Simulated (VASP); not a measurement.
OSZICAR of a VASP run on CsBr (CsCl type):

OSZICAR:
```
       N       E                     dE             d eps       ncg     rms          rms(c)
DAV:   1     0.939159220121E+02    0.93916E+02   -0.63275E+03   960   0.105E+03
DAV:   2     0.866157096950E+00   -0.93050E+02   -0.86711E+02  1484   0.175E+02
DAV:   3    -0.623483967733E+01   -0.71010E+01   -0.70799E+01  1240   0.554E+01
DAV:   4    -0.630481804481E+01   -0.69978E-01   -0.69962E-01  1092   0.669E+00
DAV:   5    -0.630542845741E+01   -0.61041E-03   -0.61036E-03  1220   0.602E-01    0.180E+00
DAV:   6    -0.605991849787E+01    0.24551E+00   -0.37185E-01  1076   0.305E+00    0.110E+00
DAV:   7    -0.601915193496E+01    0.40767E-01   -0.18388E-01  1180   0.219E+00    0.593E-01
DAV:   8    -0.602206539179E+01   -0.29135E-02   -0.12807E-02  1104   0.804E-01    0.958E-02
DAV:   9    -0.602253443127E+01   -0.46904E-03   -0.23028E-03  1144   0.295E-01    0.796E-02
DAV:  10    -0.602258845227E+01   -0.54021E-04   -0.15942E-04  1128   0.103E-01    0.112E-02
DAV:  11    -0.602259471876E+01   -0.62665E-05   -0.31101E-05  1184   0.354E-02    0.464E-03
DAV:  12    -0.602259473191E+01   -0.13149E-07   -0.67808E-06  1144   0.163E-02    0.113E-03
DAV:  13    -0.602259474507E+01   -0.13161E-07   -0.17722E-07  1036   0.334E-03
   1 F= -.60225947E+01 E0= -.60225947E+01  d E =-.487007E-11
```

**Question.** Which electronic solver shows in the log?

**Answer.** It is blocked Davidson (ALGO = Normal, or the opening steps of other solvers). The INCAR had ALGO = Normal.

**Question.** Can the final energy be trusted as converged?

**Answer.** Self-consistency was reached. It stopped with EDIFF = 1E-7, NELM = 100 (PBE GGA, plane waves, VASP's PBE PAW potentials (set 64)).

The compound is CsBr in the CsCl type structure. This cell was strained or had an atom moved on purpose.
